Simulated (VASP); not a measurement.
# Ho4Ti (P4/mmm) in VASP: a series of runs

The runs below take Ho4Ti through relaxation of cell and atoms, with PBE.

All numbers are computed with VASP 6.6.1; they aren't measurements. Logs are shortened: lines on timing, memory, paths and dates and some standing lists are left out, and cuts for length are marked.

## 1. The cell of the first run

Symmetry: P4/mmm, No. 123, tetragonal system. The conventional cell has a = 5.518 Å, b = 5.518 Å, c = 3.571 Å, α = 90.00°, β = 90.00°, γ = 90.00°. Within 2.8 Å of Ho (site symmetry m2m) lie 3 Ho at 2.15 to 2.48 Å. Ti (site symmetry 4/mmm) has 16 Ho at 3.51 Å and 2 Ti at 3.57 Å within 4.6 Å.

The cell was generated, and may not be a known phase.

## 2. Relaxation of cell and atoms, PBE

The input, INCAR:

```
PREC = Accurate
ENCUT = 500
EDIFF = 1E-7
ISMEAR = 0
SIGMA = 0.2
LREAL = False
LASPH = True
NELM = 200
ALGO = Normal
ISIF = 3
LWAVE = False
LCHARG = False
GGA = PE
IBRION = 2
NSW = 36
EDIFFG = -0.08
GGA_COMPAT = False
NELMIN = 4
LMAXMIX = 6
```

The input, KPOINTS:

```
Automatic mesh
0
Gamma
  3 3 5
```

The input, POSCAR:

```
Ho4Ti
1.0
    5.5180085100      0.0000000000      0.0000000000
    0.0000000000      5.5180085100      0.0000000000
    0.0000000000      0.0000000000      3.5713166100
Ho Ti
4 1
Direct
    0.0000000000      0.2751332100      0.5000000000
    0.0000000000      0.7248667900      0.5000000000
    0.7248667900      0.0000000000      0.5000000000
    0.2751332100      0.0000000000      0.5000000000
    0.5000000000      0.5000000000      0.0000000000
```

Potentials or basis: VASP PAW PBE potentials, release 64 (Ho_3, Ti_sv), 4f in core.

Run with:

```
cat potpaw_PBE.64/Ho_3/POTCAR potpaw_PBE.64/Ti_sv/POTCAR > POTCAR
mpirun -np 1 vasp_std > vasp.out
```

OUTCAR:

```text
PREC = Accurate
   ENCUT = 500
   EDIFF = 1E-7
   ISMEAR = 0
   LREAL = False
   LASPH = True
   NELM = 200
   ISIF = 3
   GGA = PE
   IBRION = 2
   NSW = 36
   EDIFFG = -0.08
   NELMIN = 4

 ion  position               nearest neighbor table
   1  0.000  0.275  0.500-   3 2.15   4 2.15   2 2.48   2 3.04
   2  0.000  0.725  0.500-   3 2.15   4 2.15   1 2.48   1 3.04
   3  0.725  0.000  0.500-   1 2.15   2 2.15   4 2.48   4 3.04
   4  0.275  0.000  0.500-   1 2.15   2 2.15   3 2.48   3 3.04
   5  0.500  0.500  0.000-

  LATTYP: Found a simple tetragonal cell.
 ALAT       =     5.5180085100
 C/A-ratio  =     0.6472111457

  Lattice vectors:

 A1 = (   5.5180085100,   0.0000000000,   0.0000000000)
 A2 = (   0.0000000000,   5.5180085100,   0.0000000000)
 A3 = (   0.0000000000,   0.0000000000,   3.5713166100)

Analysis of symmetry for initial positions (statically):
=====================================================================
 Subroutine PRICEL returns:
 Original cell was already a primitive cell.

 Routine SETGRP: Setting up the symmetry group for a
 simple tetragonal supercell.

 Subroutine GETGRP returns: Found 16 space group operations
 (whereof 16 operations were pure point group operations)
 out of a pool of 16 trial point group operations.

The static configuration has the point symmetry D_4h.

Analysis of symmetry for dynamics (positions and initial velocities):
=====================================================================
 Subroutine PRICEL returns:
 Original cell was already a primitive cell.

 Routine SETGRP: Setting up the symmetry group for a
 simple tetragonal supercell.

 Subroutine GETGRP returns: Found 16 space group operations
 (whereof 16 operations were pure point group operations)
 out of a pool of 16 trial point group operations.

The dynamic configuration has the point symmetry D_4h.

 Subroutine INISYM returns: Found 16 space group operations
 (whereof 16 operations are pure point group operations),
 and found     1 'primitive' translations

----------------------------------------------------------------------------------------

                                     Primitive cell

  volume of cell :     108.7409

  direct lattice vectors                    reciprocal lattice vectors
     5.518008510  0.000000000  0.000000000     0.181224802  0.000000000  0.000000000
     0.000000000  5.518008510  0.000000000     0.000000000  0.181224802  0.000000000
     0.000000000  0.000000000  3.571316610     0.000000000  0.000000000  0.280008778

  length of vectors
     5.518008510  5.518008510  3.571316610     0.181224802  0.181224802  0.280008778

  position of ions in fractional coordinates (direct lattice)
     0.000000000  0.275133210  0.500000000
     0.000000000  0.724866790  0.500000000
     0.724866790  0.000000000  0.500000000
     0.275133210  0.000000000  0.500000000
     0.500000000  0.500000000  0.000000000

  ion indices of the primitive-cell ions
   primitive index   ion index
                 1           1
                 2           2
                 3           3
                 4           4
                 5           5

----------------------------------------------------------------------------------------

 KPOINTS: Automatic mesh

Automatic generation of k-mesh.
 Grid dimensions read from file:
 generate k-points for:    3    3    5

 Generating k-lattice:

  Cartesian coordinates                     Fractional coordinates (reciprocal lattice)
     0.060408267  0.000000000  0.000000000     0.333333333  0.000000000  0.000000000
     0.000000000  0.060408267  0.000000000     0.000000000  0.333333333  0.000000000
     0.000000000  0.000000000  0.056001756     0.000000000  0.000000000  0.200000000

  Length of vectors
     0.060408267  0.060408267  0.056001756

  Shift w.r.t. Gamma in fractional coordinates (k-lattice)
     0.000000000  0.000000000  0.000000000

 Subroutine IBZKPT returns following result:
 ===========================================

 Found      9 irreducible k-points:

 Following reciprocal coordinates:
            Coordinates               Weight
  0.000000  0.000000  0.000000      1.000000
  0.333333  0.000000  0.000000      4.000000
  0.333333  0.333333  0.000000      4.000000
  0.000000  0.000000  0.200000      2.000000
  0.333333  0.000000  0.200000      8.000000
  0.333333  0.333333  0.200000      8.000000
  0.000000  0.000000  0.400000      2.000000
  0.333333  0.000000  0.400000      8.000000
  0.333333  0.333333  0.400000      8.000000
   k-points           NKPTS =      9   k-points in BZ     NKDIM =      9   number of bands    NBANDS=     28
   number of dos      NEDOS =    301   number of ions     NIONS =      5
   total plane-waves  NPLWV =  44800
   dimension x,y,z NGX =    40 NGY =   40 NGZ =   28
   dimension x,y,z NGXF=    80 NGYF=   80 NGZF=   56
   ions per type =               4   1
   NGX,Y,Z   is equivalent  to a cutoff of  12.05, 12.05, 13.03 a.u.
   NGXF,Y,Z  is equivalent  to a cutoff of  24.10, 24.10, 26.07 a.u.
 SYSTEM =  unknown system
   PREC   = accura    normal or accurate (medium, high low for compatibility)
   ISTART =      0    job   : 0-new  1-cont  2-samecut
   ICHARG =      2    charge: 1-file 2-atom 10-const
   ISPIN  =      1    spin polarized calculation?
   LNONCOLLINEAR =      F non collinear calculations
   LSORBIT =      F    spin-orbit coupling
   LASPH  =      T    aspherical Exc in radial PAW
   ENCUT  =  500.0 eV  36.75 Ry    6.06 a.u.  10.06 10.06  6.51*2*pi/ulx,y,z
   NELM   =    200;   NELMIN=  4; NELMDL= -5     # of ELM steps
   EDIFF  = 0.1E-06   stopping-criterion for ELM
   LREAL  =      F    real-space projection
   EDIFFG = -.8E-01   stopping-criterion for IOM
   NSW    =     36    number of steps for IOM
   IBRION =      2    ionic relax: 0-MD 1-quasi-New 2-CG
   NFREE  =      1    steps in history (QN), initial steepest desc. (CG)
   ISIF   =      3    stress and relaxation
   ISYM   =      2    0-nonsym 1-usesym 2-fastsym
   POTIM  = 0.5000    time-step for ionic-motion
   TEBEG  =    0.0;   TEEND  =   0.0 temperature during run
   PSTRESS=    0.0 pullay stress
   NELECT =      48.0000    total number of electrons
   NUPDOWN=      -1.0000    fix difference up-down
   EMIN   =  10.00;   EMAX   =-10.00  energy-range for DOS
   EFERMI =   0.00;   METHOD = LEGACY
   ISMEAR =     0;   SIGMA  =   0.20  broadening in eV -4-tet -1-fermi 0-gaus
   EFERMI_NEDOS =   21; number of points for ismear=-14 and -15
   IALGO  =     38    algorithm
   IMIX   =      4    mixing-type and parameters
     AMIX     =   0.40;   BMIX     =  1.00
     AMIX_MAG =   1.60;   BMIX_MAG =  1.00
  volume/ion in A,a.u.               =      21.75       146.76
  Fermi-wavevector in a.u.,A,eV,Ry     =   1.246496  2.355536 21.140082  1.553752
  Thomas-Fermi vector in A             =   2.380671
   LORBIT       =      0    0 simple, 1 ext, 2 COOP (PROOUT), +10 PAW based schemes
   GGA     = PE    functional components
   LHFCALC =     F    Hartree Fock is set to
   AEXX    =    0.0000 exact exchange contribution
   IVDW    =     0    specifies the selected vdW correction
   LEPSILON=     F    determine dielectric tensor
   LRPA    =     F    only Hartree local field effects (RPA)
 conjugate gradient relaxation of ions
 non-spin polarized calculation
 Gauss-broadening in eV      SIGMA  =   0.20
  energy-cutoff  :      500.00
  volume of cell :      108.74
 maximum number of plane-waves:      2776
   NGX = 21   NGY = 21   NGZ = 13

--------------------------------------- Ionic step        1  -------------------------------------------

 number of electron      48.0000008 magnetization

 Free energy of the ion-electron system (eV)
  ---------------------------------------------------
  ext. energy  EPLUGINS =         0.00000000
  ---------------------------------------------------
  free energy    TOTEN  =        -9.62812660 eV

  energy without entropy =       -9.46261515  energy(sigma->0) =       -9.54537088

 E-fermi :   4.3796     XC(G=0): -11.0294

 val. band max:        4.3546988337   @ k =   0.3333   0.0000   0.4000
 cond. band min:       4.4649028825   @ k =   0.3333   0.3333   0.2000
 fundamental gap:      0.1102040488
 Fermi energy:         4.3796375798

 k-point     1 :       0.0000    0.0000    0.0000
  band No.  band energies     occupation
      1     -52.7579      2.00000
      2     -29.0192      2.00000
      3     -28.9328      2.00000
      4     -28.9328      2.00000
      5     -24.0135      2.00000
      6     -22.6678      2.00000
[... 378 lines left out ...]
  FREE ENERGIE OF THE ION-ELECTRON SYSTEM (eV)
  ---------------------------------------------------
  free  energy   TOTEN  =        -7.4442451836 eV

  energy  without entropy=       -7.2169774324  energy(sigma->0) =       -7.33061131

[... ionic steps 4 to 11 ...]

--------------------------------------- Ionic step       12  -------------------------------------------

 number of electron      48.0000027 magnetization

------------------------ aborting loop because EDIFF is reached ----------------------------------------

  FORCE on cell =-STRESS in cart. coord.  units (eV):
  Direction    XX          YY          ZZ          XY          YZ          ZX
  --------------------------------------------------------------------------------------
  -------------------------------------------------------------------------------------
  Total        1.6343229      1.6343229      0.3123151      0.0000000      0.0000000      0.0000000
  in kB       18.2955319     18.2955319      3.4962314      0.0000000      0.0000000      0.0000000
  external PRESSURE =      13.3624317 kB  Pullay stress =       0.0000000 kB
[... 24 lines left out ...]
  energy  without entropy=      -20.1162334802  energy(sigma->0) =      -20.20356687

--------------------------------------- Ionic step       13  -------------------------------------------

 number of electron      47.9999989 magnetization

 E-fermi :   3.1442     XC(G=0):  -9.8746

 val. band max:        3.1278829652   @ k =   0.3333   0.3333   0.0000
 cond. band min:       3.2241335481   @ k =   0.3333   0.0000   0.0000
 fundamental gap:      0.0962505829
 Fermi energy:         3.1442020887

 k-point     1 :       0.0000    0.0000    0.0000
  band No.  band energies     occupation
      1     -54.3933      2.00000
      2     -30.6999      2.00000
      3     -30.6999      2.00000
      4     -30.3285      2.00000
      5     -21.9755      2.00000
      6     -21.1831      2.00000
[... 304 lines left out ...]
  energy  without entropy=      -20.2082914040  energy(sigma->0) =      -20.29501571

--------------------------------------- Ionic step       14  -------------------------------------------

 number of electron      47.9999977 magnetization

 Free energy of the ion-electron system (eV)
  ---------------------------------------------------
  ext. energy  EPLUGINS =         0.00000000
  ---------------------------------------------------
  free energy    TOTEN  =       -20.39432393 eV

  energy without entropy =      -20.22003222  energy(sigma->0) =      -20.30717808

 E-fermi :   3.0919     XC(G=0):  -9.8267

 val. band max:        3.0782278038   @ k =   0.3333   0.3333   0.0000
 cond. band min:       3.1610174499   @ k =   0.3333   0.0000   0.0000
 fundamental gap:      0.0827896461
 Fermi energy:         3.0919065145

 k-point     1 :       0.0000    0.0000    0.0000
  band No.  band energies     occupation
      1     -54.4585      2.00000
      2     -30.7715      2.00000
      3     -30.7715      2.00000
      4     -30.3840      2.00000
      5     -21.9703      2.00000
      6     -21.2942      2.00000
[... 300 lines left out ...]
  FREE ENERGIE OF THE ION-ELECTRON SYSTEM (eV)
  ---------------------------------------------------
  free  energy   TOTEN  =       -20.3943239337 eV

  energy  without entropy=      -20.2200322237  energy(sigma->0) =      -20.30717808

 reached required accuracy - stopping structural energy minimisation
```

Run time: 27 min. Hardware: 1 thread of Intel Xeon Platinum 8259CL at 2.50GHz (Skylake/Cascade Lake), shared host; peak memory 0.23 GiB.

Results:

```yaml
Free_energy: -20.3943 eV
Relaxed_volume: 29.54 Å³/atom
Relaxed_cell: a = 6.972 Å, b = 6.972 Å, c = 3.039 Å, α = 90.00°, β = 90.00°, γ = 90.00°
Space_group_after_relaxing_to_0.1_Å: P4/mmm (No. 123)
Pressure_after_relaxing: 0.2 GPa
Largest_force_after_relaxing: 0.031 eV/Å
Band_gap_on_the_k_mesh: zero (bands 24 and 25 overlap by 0.41 eV)
```

Forces in eV/Å, atoms in the order of the input:
```
Ho   0.000  0.031  0.000
Ho   0.000 -0.031  0.000
Ho  -0.031  0.000  0.000
Ho   0.031  0.000  0.000
Ti   0.000  0.000  0.000
```

Final structure:
```cif
data_structure
_symmetry_space_group_name_H-M 'P 1'
_symmetry_Int_Tables_number 1
_cell_length_a 6.9716
_cell_length_b 6.9716
_cell_length_c 3.0386
_cell_angle_alpha 90.000
_cell_angle_beta 90.000
_cell_angle_gamma 90.000
_cell_volume 147.68
loop_
_atom_site_label
_atom_site_type_symbol
_atom_site_fract_x
_atom_site_fract_y
_atom_site_fract_z
_atom_site_occupancy
Ho1 Ho 0.00000 0.29669 0.50000 1
Ho2 Ho 0.00000 0.70331 0.50000 1
Ho3 Ho 0.70331 0.00000 0.50000 1
Ho4 Ho 0.29669 0.00000 0.50000 1
Ti1 Ti 0.50000 0.50000 0.00000 1
```

Caveat: the k points lie up to 0.41 Å⁻¹ apart in the final cell; the volume moved by over 15 % at a fixed basis, so the end points are rough; the highest band is partly filled, so the run has too few bands; spin-orbit coupling is left out, which moves the levels of the heavy elements; the 4f electrons are frozen in the core, so they carry no moment and show no levels. Spin polarisation is off, so any magnetic state and its effect on volume and gap are missing.

(Continued in part 2 of 2.)

The gap in the log of VASP goes by the Fermi energy; the results here count the filled bands.